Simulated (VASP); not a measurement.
# CaCd2Ga2 (P-3m1) in VASP: further runs

Runs on CaCd2Ga2. Level: PBE. Tasks: relaxation of cell and atoms, single point.

Everything below comes from runs of VASP 6.6.1. Logs are shortened: lines on timing, memory, paths and dates and some standing lists are left out, and cuts for length are marked.

### Step 1. The crystal as given

Symmetry: P-3m1, No. 164, trigonal system. Conventional cell: a = 4.333 Å, b = 4.333 Å, c = 7.122 Å, α = 90.00°, β = 90.00°, γ = 120.00°. Cd (site symmetry 3m) has 4 Ga at 2.65 to 2.82 Å as nearest neighbours. Ca (site symmetry -3m) has 6 Ga at 3.03 Å as nearest neighbours. Ga (site symmetry 3m) is surrounded by 4 Cd at 2.65 to 2.82 Å and 3 Ca at 3.03 Å.

The cell was built by a generator and needn't be a form met in nature.

### Step 2. Relaxation of cell and atoms, PBE

Input file INCAR:

```
SYSTEM = CaCd2Ga2
PREC     = Accurate       ! precision mode
ENCUT    = 600            ! plane-wave cutoff, eV
EDIFF    = 1E-6           ! SCF threshold, eV
ISMEAR   = -1             ! smearing method
SIGMA    = 0.1            ! smearing width, eV
LREAL    = .FALSE.        ! projectors in reciprocal space
LASPH    = .TRUE.         ! aspherical terms in the spheres
NELM     = 100            ! most SCF steps
ALGO     = Normal         ! electronic algorithm
ISIF     = 3              ! what is computed and relaxed
LWAVE    = .FALSE.        ! write WAVECAR
LCHARG   = .FALSE.        ! write CHGCAR
GGA      = PE             ! functional
IBRION   = 2              ! ionic algorithm
NSW      = 60             ! ionic steps
EDIFFG   = -0.01          ! ionic threshold
ISYM     = 0
```

Input file KPOINTS:

```
Automatic mesh
0
G
  5 5 3
  0 0 0
```

Input file POSCAR:

```
CaCd2Ga2
1.0
    2.1662760000      3.7520990000      0.0000000000
   -2.1662760000      3.7520990000      0.0000000000
    0.0000000000      0.0000000000      7.1223210000
Cd Ca Ga
2 1 2
Direct
    0.3333000000      0.3334000000      0.6369000000
    0.6667000000      0.6666000000      0.3631000000
    0.0000000000      0.0000000000      0.0000000000
    0.3333000000      0.3334000000      0.2405000000
    0.6667000000      0.6666000000      0.7595000000
```

Potentials or basis: VASP PAW PBE potentials, release 64 (Cd, Ca_sv, Ga_d).

Launch:

```
$ cat potpaw_PBE.64/Cd/POTCAR potpaw_PBE.64/Ca_sv/POTCAR potpaw_PBE.64/Ga_d/POTCAR > POTCAR
$ mpirun -np 1 vasp_std > vasp.out
```

OUTCAR:

```text
SYSTEM = CaCd2Ga2
   PREC = Accurate
   ENCUT = 600
   EDIFF = 1E-6
   ISMEAR = -1
   LREAL = .FALSE.
   LASPH = .TRUE.
   NELM = 100
   ISIF = 3
   GGA = PE
   IBRION = 2
   NSW = 60
   EDIFFG = -0.01
   ISYM = 0

 ion  position               nearest neighbor table
   1  0.333  0.333  0.637-   5 2.65   5 2.65   5 2.65   4 2.82   2 3.17   2 3.17   2 3.17
   2  0.667  0.667  0.363-   4 2.65   4 2.65   4 2.65   5 2.82   1 3.17   1 3.17   1 3.17
   3  0.000  0.000  0.000-   5 3.03   4 3.03   5 3.03   4 3.03   5 3.03   4 3.03
   4  0.333  0.333  0.240-   2 2.65   2 2.65   2 2.65   1 2.82   3 3.03   3 3.03   3 3.03
   5  0.667  0.667  0.760-   1 2.65   1 2.65   1 2.65   2 2.82   3 3.03   3 3.03   3 3.03

IMPORTANT INFORMATION: All symmetrisations will be switched off!
NOSYMM: (Re-)initialisation of all symmetry stuff for point group C_1.

----------------------------------------------------------------------------------------

                                     Primitive cell

  volume of cell :     115.7816

  direct lattice vectors                    reciprocal lattice vectors
     2.166276000  3.752099000  0.000000000     0.230810848  0.133258744  0.000000000
    -2.166276000  3.752099000  0.000000000    -0.230810848  0.133258744  0.000000000
     0.000000000  0.000000000  7.122321000     0.000000000  0.000000000  0.140403669

  length of vectors
     4.332551052  4.332551052  7.122321000     0.266517430  0.266517430  0.140403669

  position of ions in fractional coordinates (direct lattice)
     0.333300000  0.333400000  0.636900000
     0.666700000  0.666600000  0.363100000
     0.000000000  0.000000000  0.000000000
     0.333300000  0.333400000  0.240500000
     0.666700000  0.666600000  0.759500000

  ion indices of the primitive-cell ions
   primitive index   ion index
                 1           1
                 2           2
                 3           3
                 4           4
                 5           5

----------------------------------------------------------------------------------------

 KPOINTS: Automatic mesh

Automatic generation of k-mesh.
 Grid dimensions read from file:
 generate k-points for:    5    5    3

 Generating k-lattice:

  Cartesian coordinates                     Fractional coordinates (reciprocal lattice)
     0.046162170  0.026651749  0.000000000     0.200000000  0.000000000  0.000000000
    -0.046162170  0.026651749  0.000000000     0.000000000  0.200000000  0.000000000
     0.000000000  0.000000000  0.046801223     0.000000000  0.000000000  0.333333333

  Length of vectors
     0.053303486  0.053303486  0.046801223

  Shift w.r.t. Gamma in fractional coordinates (k-lattice)
     0.000000000  0.000000000  0.000000000

 Subroutine IBZKPT returns following result:
 ===========================================

 Found     38 irreducible k-points:

 Following reciprocal coordinates:
            Coordinates               Weight
  0.000000  0.000000  0.000000      1.000000
  0.200000  0.000000  0.000000      2.000000
  0.200000  0.200000  0.000000      2.000000
  0.000000  0.200000  0.000000      2.000000
  0.400000  0.000000  0.000000      2.000000
  0.400000  0.400000  0.000000      2.000000
[... 16 lines left out ...]
  0.000000  0.400000  0.333333      2.000000
 -0.400000  0.000000  0.333333      2.000000
 [... further k-points ...]
   k-points           NKPTS =     38   k-points in BZ     NKDIM =     38   number of bands    NBANDS=     36
   number of dos      NEDOS =    301   number of ions     NIONS =      5
   total plane-waves  NPLWV =  77760
   dimension x,y,z NGX =    36 NGY =   36 NGZ =   60
   dimension x,y,z NGXF=    72 NGYF=   72 NGZF=  120
   ions per type =               2   1   2
   NGX,Y,Z   is equivalent  to a cutoff of  13.81, 13.81, 14.00 a.u.
   NGXF,Y,Z  is equivalent  to a cutoff of  27.63, 27.63, 28.01 a.u.
 SYSTEM =  CaCd2Ga2
   PREC   = accura    normal or accurate (medium, high low for compatibility)
   ISTART =      0    job   : 0-new  1-cont  2-samecut
   ICHARG =      2    charge: 1-file 2-atom 10-const
   ISPIN  =      1    spin polarized calculation?
   LNONCOLLINEAR =      F non collinear calculations
   LSORBIT =      F    spin-orbit coupling
   LASPH  =      T    aspherical Exc in radial PAW
   ENCUT  =  600.0 eV  44.10 Ry    6.64 a.u.   8.65  8.65 14.23*2*pi/ulx,y,z
   NELM   =    100;   NELMIN=  2; NELMDL= -5     # of ELM steps
   EDIFF  = 0.1E-05   stopping-criterion for ELM
   LREAL  =      F    real-space projection
   EDIFFG = -.1E-01   stopping-criterion for IOM
   NSW    =     60    number of steps for IOM
   IBRION =      2    ionic relax: 0-MD 1-quasi-New 2-CG
   NFREE  =      1    steps in history (QN), initial steepest desc. (CG)
   ISIF   =      3    stress and relaxation
   ISYM   =      0    0-nonsym 1-usesym 2-fastsym
   POTIM  = 0.5000    time-step for ionic-motion
   TEBEG  =    0.0;   TEEND  =   0.0 temperature during run
   PSTRESS=    0.0 pullay stress
   NELECT =      60.0000    total number of electrons
   NUPDOWN=      -1.0000    fix difference up-down
   EMIN   =  10.00;   EMAX   =-10.00  energy-range for DOS
   EFERMI =   0.00;   METHOD = LEGACY
   ISMEAR =    -1;   SIGMA  =   0.10  broadening in eV -4-tet -1-fermi 0-gaus
   EFERMI_NEDOS =   21; number of points for ismear=-14 and -15
   IALGO  =     38    algorithm
   IMIX   =      4    mixing-type and parameters
     AMIX     =   0.40;   BMIX     =  1.00
     AMIX_MAG =   1.60;   BMIX_MAG =  1.00
  volume/ion in A,a.u.               =      23.16       156.27
  Fermi-wavevector in a.u.,A,eV,Ry     =   1.314958  2.484911 23.526049  1.729116
  Thomas-Fermi vector in A             =   2.445175
   LORBIT       =      0    0 simple, 1 ext, 2 COOP (PROOUT), +10 PAW based schemes
   GGA     = PE    functional components
   LHFCALC =     F    Hartree Fock is set to
   AEXX    =    0.0000 exact exchange contribution
   IVDW    =     0    specifies the selected vdW correction
   LEPSILON=     F    determine dielectric tensor
   LRPA    =     F    only Hartree local field effects (RPA)
 conjugate gradient relaxation of ions
 non-spin polarized calculation
  energy-cutoff  :      600.00
  volume of cell :      115.78
 maximum number of plane-waves:      3887
   NGX = 17   NGY = 17   NGZ = 29

--------------------------------------- Ionic step        1  -------------------------------------------

 number of electron      59.9999994 magnetization

 Free energy of the ion-electron system (eV)
  ---------------------------------------------------
  ext. energy  EPLUGINS =         0.00000000
  ---------------------------------------------------
  free energy    TOTEN  =        -9.66499770 eV

  energy without entropy =       -9.58065834  energy(sigma->0) =       -9.62282802

 E-fermi :   3.2487     XC(G=0): -10.1102

 val. band max:        3.0214867277   @ k =   0.0000   0.4000   0.0000
 cond. band min:       3.2547934308   @ k =  -0.2000   0.4000   0.0000
 fundamental gap:      0.2333067031
 Fermi energy:         3.2486886077

 k-point     1 :       0.0000    0.0000    0.0000
  band No.  band energies     occupation
      1     -37.7521      2.00000
      2     -18.8206      2.00000
      3     -18.7717      2.00000
      4     -18.7717      2.00000
      5     -11.5396      2.00000
      6     -11.5396      2.00000
[... 925 lines left out ...]
     35       6.5594      0.00000
     36       7.1364      0.00000

 [... further k-points ...]

------------------------ aborting loop because EDIFF is reached ----------------------------------------

  FORCE on cell =-STRESS in cart. coord.  units (eV):
  Direction    XX          YY          ZZ          XY          YZ          ZX
  --------------------------------------------------------------------------------------
  -------------------------------------------------------------------------------------
  Total        4.5775871      4.5827711      1.6786016      0.0045575      0.0013319     -0.0022385
  in kB       63.3443057     63.4160425     23.2283629      0.0630665      0.0184309     -0.0309768
  external PRESSURE =      49.9962370 kB  Pullay stress =       0.0000000 kB
[... 98 lines left out ...]
  FREE ENERGIE OF THE ION-ELECTRON SYSTEM (eV)
  ---------------------------------------------------
  free  energy   TOTEN  =        -9.8728750326 eV

  energy  without entropy=       -9.7782362129  energy(sigma->0) =       -9.82555562

[... ionic steps 4 to 14 ...]

--------------------------------------- Ionic step       15  -------------------------------------------

 number of electron      59.9999996 magnetization

------------------------ aborting loop because EDIFF is reached ----------------------------------------

  FORCE on cell =-STRESS in cart. coord.  units (eV):
  Direction    XX          YY          ZZ          XY          YZ          ZX
  --------------------------------------------------------------------------------------
  -------------------------------------------------------------------------------------
  Total       -0.0566271     -0.0569813     -0.0871696     -0.0003242     -0.0007065      0.0012526
  in kB       -0.7043188     -0.7087248     -1.0842017     -0.0040325     -0.0087877      0.0155802
  external PRESSURE =      -0.8324151 kB  Pullay stress =       0.0000000 kB
[... 63 lines left out ...]
  energy  without entropy=       -9.7958082487  energy(sigma->0) =       -9.85025661

--------------------------------------- Ionic step       17  -------------------------------------------

 number of electron      59.9999998 magnetization

 Free energy of the ion-electron system (eV)
  ---------------------------------------------------
  ext. energy  EPLUGINS =         0.00000000
  ---------------------------------------------------
  free energy    TOTEN  =        -9.90506013 eV

  energy without entropy =       -9.79564866  energy(sigma->0) =       -9.85035439

 E-fermi :   2.6083     XC(G=0):  -9.6203

 val. band max:        2.6001168587   @ k =   0.2000   0.2000   0.0000
 cond. band min:       2.6303433198   @ k =   0.4000   0.4000   0.0000
 fundamental gap:      0.0302264611
 Fermi energy:         2.6082901856

 k-point     1 :       0.0000    0.0000    0.0000
  band No.  band energies     occupation
      1     -38.7786      2.00000
      2     -19.8029      2.00000
      3     -19.7794      2.00000
      4     -19.7794      2.00000
      5     -12.1052      2.00000
      6     -12.1027      2.00000
[... 925 lines left out ...]
     35       5.4684      0.00000
     36       6.1396      0.00000

 [... further k-points ...]

------------------------ aborting loop because EDIFF is reached ----------------------------------------

  FORCE on cell =-STRESS in cart. coord.  units (eV):
  Direction    XX          YY          ZZ          XY          YZ          ZX
  --------------------------------------------------------------------------------------
  -------------------------------------------------------------------------------------
  Total        0.0289316      0.0283211     -0.0294240     -0.0005214     -0.0006956      0.0012223
  in kB        0.3605709      0.3529626     -0.3667076     -0.0064988     -0.0086697      0.0152338
  external PRESSURE =       0.1156087 kB  Pullay stress =       0.0000000 kB
[... 20 lines left out ...]
  FREE ENERGIE OF THE ION-ELECTRON SYSTEM (eV)
  ---------------------------------------------------
  free  energy   TOTEN  =        -9.9050601253 eV

  energy  without entropy=       -9.7956486630  energy(sigma->0) =       -9.85035439

 reached required accuracy - stopping structural energy minimisation
```

Wall time 15 min (1 thread of AMD EPYC 9R45 (Zen 5), shared host); peak memory 0.39 GiB.

What came out:

```yaml
Free_energy: -9.9051 eV
Relaxed_volume: 25.71 Å³/atom
Relaxed_cell: a = 4.610 Å, b = 4.610 Å, c = 6.984 Å, α = 89.99°, β = 90.00°, γ = 60.00°
Space_group_after_relaxing_to_0.05_Å: P-3m1 (No. 164)
Energy_gained_by_relaxing: 48.0 meV/atom
Ionic_steps: 17
Pressure_after_relaxing: 0.0 GPa
Largest_force_after_relaxing: 0.006 eV/Å
Band_gap_on_the_k_mesh: none (metal or under the smearing width)
```

Forces on the atoms (eV/Å):
```
Cd   0.000  0.000 -0.002
Cd   0.000  0.000  0.002
Ca   0.000  0.000  0.000
Ga   0.001  0.000  0.006
Ga  -0.001  0.000 -0.006
```

Step by step:
```
step  energy change (eV)  largest force (eV/Å)  pressure (GPa)  volume (Å³)
   1              0.0000                0.0987            5.00       115.78
   2             -0.2077                0.1342           -0.10       128.29
   3             -0.2079                0.1361           -0.23       128.77
   4             -0.2158                0.0970           -0.12       128.38
   5             -0.2195                0.1568            0.04       127.91
   6             -0.2225                0.1381            0.02       127.97
   7             -0.2295                0.0890           -0.02       128.12
   8             -0.2367                0.0537           -0.08       128.41
   9             -0.2379                0.0666           -0.11       128.56
  10             -0.2382                0.0246            0.32       127.20
  11             -0.2390                0.0245            0.12       127.82
  12             -0.2393                0.0301           -0.06       128.55
  13             -0.2394                0.0220           -0.01       128.30
  14             -0.2399                0.0104           -0.05       128.61
  15             -0.2400                0.0130           -0.08       128.81
  16             -0.2397                0.0067            0.18       128.08
  17             -0.2401                0.0058            0.01       128.56
```

Final structure:
```
CELL_PARAMETERS angstrom
2.30517 3.99268 0.00000
-2.30494 3.99255 0.00027
-0.00040 0.00023 6.98432
ATOMIC_POSITIONS crystal
Cd 0.33332 0.33336 0.65928
Cd 0.66668 0.66664 0.34072
Ca 0.00000 0.00000 0.00000
Ga 0.33331 0.33338 0.25156
Ga 0.66669 0.66662 0.74844
```

(Part 1 of 2 ends here.)
